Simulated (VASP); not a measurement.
The cell holds one MgO (rock salt) (110) slab, with vacuum along c, ions free to move until forces fall under 0.03 eV/Å, no reconstruction beyond this cell, dipole correction on. Ionisation potential and electron affinity count from the cell's own band edges, surface states included.

Data:

```yaml
crystal:
  lattice:
    - [3.00305, 0.00000, 0.00000]
    - [0.00000, 4.24695, 0.00000]
    - [0.00000, 0.00000, 27.14383]
  atoms:
    - { symbol: Mg, position: [0.00000, 0.00000, 0.31088] }
    - { symbol: Mg, position: [0.50000, 0.50000, 0.35825] }
    - { symbol: Mg, position: [0.00000, 0.00000, 0.41782] }
    - { symbol: Mg, position: [0.50000, 0.50000, 0.47158] }
    - { symbol: Mg, position: [0.00000, 0.00000, 0.52842] }
    - { symbol: Mg, position: [0.50000, 0.50000, 0.58218] }
    - { symbol: Mg, position: [0.00000, 0.00000, 0.64175] }
    - { symbol: Mg, position: [0.50000, 0.50000, 0.68912] }
    - { symbol: O, position: [0.50000, 0.00000, 0.36053] }
    - { symbol: O, position: [0.00000, 0.50000, 0.30744] }
    - { symbol: O, position: [0.50000, 0.00000, 0.47214] }
    - { symbol: O, position: [0.00000, 0.50000, 0.41692] }
    - { symbol: O, position: [0.50000, 0.00000, 0.58308] }
    - { symbol: O, position: [0.00000, 0.50000, 0.52786] }
    - { symbol: O, position: [0.50000, 0.00000, 0.69256] }
    - { symbol: O, position: [0.00000, 0.50000, 0.63947] }
```

These are PBE GGA, VASP's PBE PAW potentials (set 64) (plane waves; VASP 6.6.1) values and carry that method's errors. Run with 450 eV cut-off, 7×5×1 Γ-centred mesh, Gaussian smearing of 0.050 eV, potentials Mg O.

Slab and bulk use different k-meshes, so the surface energy is good to a few per cent at best.

- surface energy: 2.17 J/m^2
- ionisation potential: 4.67 eV
- electron affinity: 2.60 eV
- band gap (on the k-mesh): 2.07 eV

The cell is a thin slab with vacuum, built from MgO (rock salt): (110) face.
